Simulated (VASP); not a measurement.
Here is the system:

```
Li2Se
1.0
    0.00000     2.98545     2.98545
    2.98545     0.00000     2.98545
    2.98545     2.98545     0.00000
Li Se
2 1
Direct
  0.25000   0.25000   0.25000
  0.75000   0.75000   0.75000
  0.00000   0.00000   0.00000
```

The numbers are results of r2SCAN meta-GGA, VASP's PBE PAW potentials (set 64) (plane waves; VASP), not measurements. Run with 600 eV cut-off, 6×6×6 Γ-centred mesh, Gaussian smearing of 0.050 eV, potentials Li_sv Se.

Each row applies one change to this cell, which was relaxed at other settings and keeps the small stress of the first row; at a fixed cut-off the stress holds a Pulay part, so it need not integrate to ΔE exactly. This part also jumps between cells of different shape: the two 0.5 % shears are equivalent by symmetry, yet their σxx is -0.06 and 0.02 GPa, so the small normal stresses of the shear rows are numerical noise. Stress is in GPa, positive when the cell is compressed; gaps are those on the k-mesh, and 0.00 means metallic.

```csv
change,ΔE (meV/atom),σxx,σyy,σzz,"largest shear component, with its sign (GPa)",largest force (eV/Å),gap (eV)
none,0.0,0.02,0.02,0.02,0.00,0.000,3.45
shear strain γ_xy = +0.5 %,0.0,-0.06,-0.06,-0.05,-0.15,0.004,3.44
shear strain γ_xy = +2.0 %,0.7,0.04,0.04,0.01,-0.68,0.024,3.42
atom 1 (Li) moved by 0.050 Å along y,1.1,0.07,0.05,0.07,-0.19,0.139,3.41
uniaxial strain of -0.5 % along z,0.2,0.12,0.12,0.34,0.00,0.000,3.42
atom 3 (Se) moved by -0.200 Å along y,…,…,…,…,…,…,…
biaxial strain of -0.5 % in the yz plane,0.4,0.21,0.45,0.45,0.00,0.000,3.43
atom 2 (Li) moved by -0.150 Å along y,…,…,…,…,…,…,…
shear strain γ_xz = -0.5 %,0.0,0.02,0.02,0.02,0.16,0.004,3.44
```

Fill in the missing entries.

- atom 2 (Li) moved by -0.150 Å along y, ΔE (meV/atom): 9.6
- atom 2 (Li) moved by -0.150 Å along y, σxx: 0.25
- atom 2 (Li) moved by -0.150 Å along y, σyy: 0.25
- atom 2 (Li) moved by -0.150 Å along y, σzz: 0.25
- atom 2 (Li) moved by -0.150 Å along y, largest shear component, with its sign (GPa): -0.57
- atom 2 (Li) moved by -0.150 Å along y, largest force (eV/Å): 0.376
- atom 2 (Li) moved by -0.150 Å along y, gap (eV): 3.34
- atom 3 (Se) moved by -0.200 Å along y, ΔE (meV/atom): 24.4
- atom 3 (Se) moved by -0.200 Å along y, σxx: 0.92
- atom 3 (Se) moved by -0.200 Å along y, σyy: 0.28
- atom 3 (Se) moved by -0.200 Å along y, σzz: 0.92
- atom 3 (Se) moved by -0.200 Å along y, largest shear component, with its sign (GPa): 0.00
- atom 3 (Se) moved by -0.200 Å along y, largest force (eV/Å): 0.718
- atom 3 (Se) moved by -0.200 Å along y, gap (eV): 3.38

Failed runs are left out, and for metals the shear rows, which the mesh's noise covers.

The compound is Li2Se in the antifluorite structure.
